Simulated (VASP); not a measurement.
All values below come from PBEsol GGA, VASP's PBE PAW potentials (set 64) (plane waves; VASP).

The input files of a VASP run:

**INCAR**
```
# general
SYSTEM =MnAs
PREC   =Accurate
ENCUT  =400   # plane-wave cut-off (eV)
LREAL  =F
LASPH  =T   # aspherical one-centre terms

# electronic loop
EDIFF  =1E-6
NELM   =100
ALGO   =Normal   # blocked Davidson
LMAXMIX=4

# smearing
ISMEAR =1   # Methfessel-Paxton
SIGMA  =0.1   # width (eV)

# functional
GGA    =PS

# spin
ISPIN  =2   # spin-polarised
MAGMOM =4.0 0.0

# ions
IBRION =2   # conjugate gradients
NSW    =60   # most ionic steps
ISIF   =3
EDIFFG =-0.01   # ionic stop

# output
LWAVE  =F
LCHARG =F
LORBIT =10
```

POSCAR:
```
MnAs
1
    3.3540000000     0.0000000000     0.0000000000
    0.0000000000     3.3540000000     0.0000000000
    0.0000000000     0.0000000000     3.3540000000
Mn As
1 1
Direct
  0.0000000000   0.0000000000   0.0000000000
  0.5000000000   0.5000000000   0.5000000000
```

File KPOINTS:
```
Automatic mesh
0
Gamma
10 10 10
0 0 0
```

POTCAR, in this order: Mn_pv As (PBE.64 set). Program: vasp_std.

The resulting files:

File OSZICAR:
```
...
DAV:   2    -0.151372715814E+02    0.16024E+03   -0.33914E+02  3525   0.481E+02    0.487E+01
DAV:   3    -0.571736389988E+01    0.94199E+01   -0.27464E+01  3507   0.574E+01    0.233E+01
DAV:   4     0.156801701899E+00    0.58742E+01   -0.11608E+01  3528   0.473E+01    0.198E+01
DAV:   5     0.441044008978E+00    0.28424E+00   -0.10073E+00  3654   0.180E+01    0.979E+00
DAV:   6     0.409088770137E+00   -0.31955E-01   -0.33459E-02  3693   0.325E+00    0.954E+00
DAV:   7     0.436649720837E+00    0.27561E-01   -0.90851E-02  3997   0.525E+00    0.120E+00
DAV:   8     0.442266721492E+00    0.56170E-02   -0.19423E-02  3570   0.273E+00    0.448E-01
DAV:   9     0.442304126389E+00    0.37405E-04   -0.14607E-03  3528   0.647E-01    0.121E-01
DAV:  10     0.442348431702E+00    0.44305E-04   -0.52504E-05  3762   0.136E-01    0.420E-02
DAV:  11     0.442352124926E+00    0.36932E-05   -0.65324E-06  4031   0.287E-02    0.503E-03
DAV:  12     0.442352048163E+00   -0.76763E-07   -0.30941E-07  1836   0.710E-03
   3 F= 0.44235205E+00 E0= 0.44250215E+00  d E =0.145318E+02  mag=     0.0000
       N       E                     dE             d eps       ncg     rms          rms(c)
DAV:   1    -0.218219255668E+03   -0.21866E+03   -0.34268E+03  3360   0.112E+03    0.207E+02
DAV:   2    -0.569199287121E+02    0.16130E+03   -0.90372E+02  3556   0.263E+02    0.110E+02
DAV:   3    -0.207064762639E+02    0.36213E+02   -0.13963E+02  3404   0.123E+02    0.873E+01
DAV:   4    -0.193509645026E+02    0.13555E+01   -0.84552E+00  3500   0.333E+01    0.850E+01
DAV:   5    -0.379312188874E+02   -0.18580E+02   -0.27738E+01  3458   0.837E+01    0.471E+01
DAV:   6    -0.151483507212E+02    0.22783E+02   -0.53931E+01  3360   0.691E+01    0.824E+00
DAV:   7    -0.151948742508E+02   -0.46524E-01   -0.41932E-01  3500   0.524E+00    0.909E+00
DAV:   8    -0.148041851774E+02    0.39069E+00   -0.36352E-01  3472   0.807E+00    0.554E+00
DAV:   9    -0.146574870896E+02    0.14670E+00   -0.23112E-01  3430   0.609E+00    0.267E+00
DAV:  10    -0.146345904382E+02    0.22897E-01   -0.38712E-02  3458   0.250E+00    0.109E+00
DAV:  11    -0.146326539727E+02    0.19365E-02   -0.11428E-02  3472   0.130E+00    0.212E-01
DAV:  12    -0.146325380278E+02    0.11594E-03   -0.85354E-04  3430   0.390E-01    0.147E-01
DAV:  13    -0.146325436493E+02   -0.56215E-05   -0.86199E-06  3633   0.334E-02    0.126E-01
DAV:  14    -0.146325199104E+02    0.23739E-04   -0.40806E-05  3509   0.708E-02    0.103E-01
DAV:  15    -0.146325171422E+02    0.27682E-05   -0.13015E-05  3461   0.314E-02    0.530E-02
DAV:  16    -0.146325090473E+02    0.80949E-05   -0.19559E-05  3388   0.632E-02    0.414E-02
DAV:  17    -0.146325087828E+02    0.26447E-06   -0.13162E-06  2497   0.136E-02
   4 F= -.14632509E+02 E0= -.14632136E+02  d E =-.543107E+00  mag=    -0.0000
       N       E                     dE             d eps       ncg     rms          rms(c)
DAV:   1    -0.307689653549E+02   -0.16136E+02   -0.16847E+02  3402   0.181E+02    0.415E+01
DAV:   2    -0.285246046104E+02    0.22444E+01   -0.12655E+02  3374   0.163E+02    0.312E+01
DAV:   3    -0.155760573933E+02    0.12949E+02   -0.54767E+01  3388   0.975E+01    0.102E+01
DAV:   4    -0.149344556827E+02    0.64160E+00   -0.21399E+00  3514   0.154E+01    0.626E+00
DAV:   5    -0.147957068445E+02    0.13875E+00   -0.17358E-01  3612   0.396E+00    0.179E+00
DAV:   6    -0.147869298670E+02    0.87770E-02   -0.28384E-02  3626   0.200E+00    0.373E-01
DAV:   7    -0.147870220660E+02   -0.92199E-04   -0.12705E-03  3472   0.497E-01    0.732E-02
DAV:   8    -0.147870238970E+02   -0.18309E-05   -0.61783E-05  3882   0.119E-01    0.401E-02
DAV:   9    -0.147870121066E+02    0.11790E-04   -0.17548E-05  3766   0.656E-02    0.866E-03
DAV:  10    -0.147870117423E+02    0.36435E-06   -0.56070E-07  1827   0.926E-03
   5 F= -.14787012E+02 E0= -.14786744E+02  d E =-.697610E+00  mag=     0.0000
       N       E                     dE             d eps       ncg     rms          rms(c)
DAV:   1    -0.181957932452E+02   -0.34088E+01   -0.31546E+01  3381   0.918E+01    0.180E+01
DAV:   2    -0.224440811819E+02   -0.42483E+01   -0.66458E+01  3458   0.969E+01    0.218E+01
DAV:   3    -0.149440060498E+02    0.75001E+01   -0.14734E+01  3446   0.505E+01    0.347E+00
DAV:   4    -0.148899450594E+02    0.54061E-01   -0.40731E-01  3402   0.571E+00    0.201E+00
DAV:   5    -0.148712759382E+02    0.18669E-01   -0.51851E-02  3878   0.220E+00    0.409E-01
DAV:   6    -0.148703753619E+02    0.90058E-03   -0.22086E-03  3528   0.667E-01    0.840E-02
DAV:   7    -0.148703982554E+02   -0.22893E-04   -0.66596E-05  3781   0.108E-01    0.253E-02
DAV:   8    -0.148703939352E+02    0.43202E-05   -0.95493E-06  3612   0.389E-02    0.708E-03
DAV:   9    -0.148703944851E+02   -0.54986E-06   -0.30826E-07  1806   0.626E-03
   6 F= -.14870394E+02 E0= -.14870379E+02  d E =-.780993E+00  mag=    -0.0002
       N       E                     dE             d eps       ncg     rms          rms(c)
DAV:   1    -0.149374806329E+02   -0.67087E-01   -0.61535E-01  3381   0.121E+01    0.253E+00
DAV:   2    -0.150047226839E+02   -0.67242E-01   -0.77677E-01  3388   0.130E+01    0.313E+00
DAV:   3    -0.148744634709E+02    0.13026E+00   -0.26502E-01  3416   0.787E+00    0.284E-01
DAV:   4    -0.148732834133E+02    0.11801E-02   -0.51854E-03  3444   0.570E-01    0.701E-02
DAV:   5    -0.148732662911E+02    0.17122E-04   -0.71301E-05  3850   0.884E-02    0.408E-02
DAV:   6    -0.148732631622E+02    0.31288E-05   -0.24970E-05  3535   0.582E-02    0.343E-03
DAV:   7    -0.148732626640E+02    0.49823E-06   -0.50940E-07  2254   0.804E-03
   7 F= -.14873263E+02 E0= -.14873189E+02  d E =-.783861E+00  mag=    -0.0007
       N       E                     dE             d eps       ncg     rms          rms(c)
DAV:   1    -0.149114077820E+02   -0.38145E-01   -0.37633E-01  3374   0.948E+00    0.198E+00
DAV:   2    -0.149509863596E+02   -0.39579E-01   -0.46653E-01  3388   0.102E+01    0.241E+00
DAV:   3    -0.148730911126E+02    0.77895E-01   -0.15829E-01  3430   0.609E+00    0.221E-01
DAV:   4    -0.148723648435E+02    0.72627E-03   -0.30856E-03  3444   0.436E-01    0.547E-02
DAV:   5    -0.148723541432E+02    0.10700E-04   -0.45797E-05  3808   0.736E-02    0.318E-02
DAV:   6    -0.148723521564E+02    0.19868E-05   -0.16411E-05  3521   0.474E-02    0.301E-03
DAV:   7    -0.148723517973E+02    0.35911E-06   -0.36713E-07  2030   0.667E-03
   8 F= -.14872352E+02 E0= -.14872218E+02  d E =-.782950E+00  mag=    -0.0019
       N       E                     dE             d eps       ncg     rms          rms(c)
DAV:   1    -0.150563647907E+02   -0.18401E+00   -0.17802E+00  3374   0.209E+01    0.424E+00
DAV:   2    -0.152671157138E+02   -0.21075E+00   -0.23469E+00  3402   0.224E+01    0.543E+00
DAV:   3    -0.148744588703E+02    0.39266E+00   -0.83538E-01  3430   0.131E+01    0.525E-01
DAV:   4    -0.148709771426E+02    0.34817E-02   -0.15304E-02  3430   0.954E-01    0.163E-01
DAV:   5    -0.148708090223E+02    0.16812E-03   -0.51282E-04  3787   0.273E-01    0.762E-02
DAV:   6    -0.148707933659E+02    0.15656E-04   -0.10188E-04  3542   0.118E-01    0.935E-03
DAV:   7    -0.148707926644E+02    0.70148E-06   -0.43910E-06  3724   0.229E-02
   9 F= -.14870793E+02 E0= -.14870773E+02  d E =0.155913E-02  mag=    -0.0042
       N       E                     dE             d eps       ncg     rms          rms(c)
DAV:   1    -0.149453120200E+02   -0.74519E-01   -0.68844E-01  3374   0.128E+01    0.268E+00
DAV:   2    -0.150201307013E+02   -0.74819E-01   -0.86893E-01  3388   0.138E+01    0.331E+00
DAV:   3    -0.148746624686E+02    0.14547E+00   -0.29637E-01  3416   0.833E+00    0.302E-01
DAV:   4    -0.148733303199E+02    0.13321E-02   -0.58172E-03  3444   0.606E-01    0.746E-02
DAV:   5    -0.148733107947E+02    0.19525E-04   -0.78923E-05  3850   0.924E-02    0.434E-02
DAV:   6    -0.148733080409E+02    0.27539E-05   -0.28192E-05  3549   0.619E-02    0.674E-03
DAV:   7    -0.148733080227E+02    0.18180E-07   -0.71062E-07  2268   0.989E-03
  10 F= -.14873308E+02 E0= -.14873225E+02  d E =-.956225E-03  mag=    -0.0090
```

OUTCAR:
```
------------------------ aborting loop because EDIFF is reached ----------------------------------------
  FORCE on cell =-STRESS in cart. coord.  units (eV):
  Direction    XX          YY          ZZ          XY          YZ          ZX
  --------------------------------------------------------------------------------------
  Total        0.0011841      0.0011841      0.0011841      0.0000000      0.0000000     -0.0000000
  in kB        0.0778999      0.0778999      0.0778999      0.0000000      0.0000000     -0.0000000
  external PRESSURE =       0.0778999 kB  Pullay stress =       0.0000000 kB
  volume of cell :       24.35
      direct lattice vectors                 reciprocal lattice vectors
     2.898619157  0.000000000 -0.000000000     0.344991855 -0.000000000  0.000000000
     0.000000000  2.898619157  0.000000000    -0.000000000  0.344991855 -0.000000000
    -0.000000000  0.000000000  2.898619157     0.000000000 -0.000000000  0.344991855
 POSITION                                       TOTAL-FORCE (eV/Angst)
 -----------------------------------------------------------------------------------
      0.00000      0.00000      0.00000        -0.000000      0.000000      0.000000
      1.44931      1.44931      1.44931         0.000000     -0.000000      0.000000
 -----------------------------------------------------------------------------------
    total drift:                                0.000000      0.000000      0.000000
  FREE ENERGIE OF THE ION-ELECTRON SYSTEM (eV)
  ---------------------------------------------------
  free  energy   TOTEN  =       -14.8733080227 eV

  energy  without entropy=      -14.8730598243  energy(sigma->0) =      -14.87322529

 total charge

# of ion       s       p       d       tot
------------------------------------------
    1        0.289   6.300   5.361  11.950
    2        1.226   1.480   0.140   2.846
--------------------------------------------------
tot          1.516   7.780   5.501  14.796

 magnetization (x)

# of ion       s       p       d       tot
------------------------------------------
    1        0.000  -0.000  -0.011  -0.011
    2        0.000   0.001  -0.000   0.001
--------------------------------------------------
tot          0.000   0.001  -0.011  -0.010

 reached required accuracy - stopping structural energy minimisation
```
(Selected blocks of OUTCAR.)

CONTCAR:
```
MnAs
   1.00000000000000
     2.8986191574198639    0.0000000000000000   -0.0000000000000000
     0.0000000000000000    2.8986191574198639    0.0000000000000000
    -0.0000000000000000    0.0000000000000000    2.8986191574198639
  Mn              As
     1     1
Direct
     0.0000000000000000    0.0000000000000000    0.0000000000000000
     0.5000000000000000    0.5000000000000000    0.5000000000000000
```

Energy and stress use the plane-wave basis of the starting cell. The run was started with a moment of 4 μB on Mn but ended almost non-magnetic. At the third ionic step the line search squeezed the cell to 11.86 Å^3, where the moment was zero, and it did not recover. In the last steps it grows again slowly, a sign that a magnetic state may lie lower. The relaxed cell and energy are thus those of the non-magnetic state, not of a checked ground state; a fresh start with a moment at the relaxed volume would test this. Other spin orders were not tried.

The structure was generated: MnAs was put into the CsCl type type (Pm-3m), which need not be its known phase. This run relaxes it. Symmetry was kept, so distortions that lower it aren't found.
